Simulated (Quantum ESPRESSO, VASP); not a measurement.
An input for Quantum ESPRESSO (PBE+U, PseudoDojo standard norm-conserving (PBE) pseudopotentials):

```
&control
   calculation = 'scf'
   prefix = 'pwscf'
   outdir = './out'
   pseudo_dir = './'
   tprnfor = .true.
   tstress = .true.
/
&system
   ibrav = 0
   nat = 6
   ntyp = 2
   ecutwfc = 85
   occupations = 'smearing'
   smearing = 'fd'
   degauss = 0.000734986
/
&electrons
   conv_thr = 1e-10
   mixing_beta = 0.3
/
ATOMIC_SPECIES
Zn    65.3800  Zn.upf
F     18.9984  F.upf
ATOMIC_POSITIONS crystal
Zn    0.00000000    0.00000000    0.00000000
Zn    0.50000000    0.50000000    0.50000000
F     0.30300000    0.30300000    0.00000000
F     0.80300000    0.19700000    0.50000000
F     0.19700000    0.80300000    0.50000000
F     0.69700000    0.69700000    0.00000000
K_POINTS automatic
5 5 7  0 0 0
CELL_PARAMETERS angstrom
   4.70000000     0.00000000     0.00000000
   0.00000000     4.70000000     0.00000000
   0.00000000     0.00000000     3.13000000
HUBBARD {ortho-atomic}
U Zn-3d 7
```

Question: Translate it to VASP.

Answer: One set of files that does it:

### INCAR
```
ALGO  =  Normal
ISIF  =  2
SYSTEM  =  ZnF2
LDAUL  =  2 -1
LASPH  =  .True.
LMAXMIX  =  4
NELM  =  100   ! most electronic steps
LWAVE  =  .False.
PREC  =  Accurate
LCHARG  =  .False.
LDAUJ  =  0 0
GGA  =  PE   ! PBE
EDIFF  =  1E-6   ! SCF stop (eV)
SIGMA  =  0.01   ! width (eV)
ENCUT  =  400   ! plane-wave cut-off (eV)
LDAU  =  .True.
ISMEAR  =  -1   ! Fermi-Dirac
LDAUTYPE  =  2   ! Dudarev
LDAUU  =  7.0 0
LREAL  =  .False.   ! projection in real space or not
```

### POSCAR
```
ZnF2
1
    4.7000000000     0.0000000000     0.0000000000
    0.0000000000     4.7000000000     0.0000000000
    0.0000000000     0.0000000000     3.1300000000
Zn F
2 4
Direct
  0.0000000000   0.0000000000   0.0000000000
  0.5000000000   0.5000000000   0.5000000000
  0.3030000000   0.3030000000   0.0000000000
  0.8030000000   0.1970000000   0.5000000000
  0.1970000000   0.8030000000   0.5000000000
  0.6970000000   0.6970000000   0.0000000000
```

KPOINTS:
```
Automatic mesh
0
Gamma
5 5 7
0 0 0
```

POTCAR, in this order: Zn F (PBE.64 set). Program: vasp_std.

The two runs describe the same crystal and task, with PBE and the same U value. The U acts on different projectors, though (orthogonalised atomic orbitals in Quantum ESPRESSO, PAW spheres in VASP), so its effect isn't identical. Each code takes its own potentials, basis and convergence tests. At 400 eV, VASP's stress for this cell has a large Pulay error: raise ENCUT until it converges if you need the stress.

The structure is a typed ZnF2 crystal (P4_2/mnm). The cell was not relaxed at this level, and it may have been scaled.
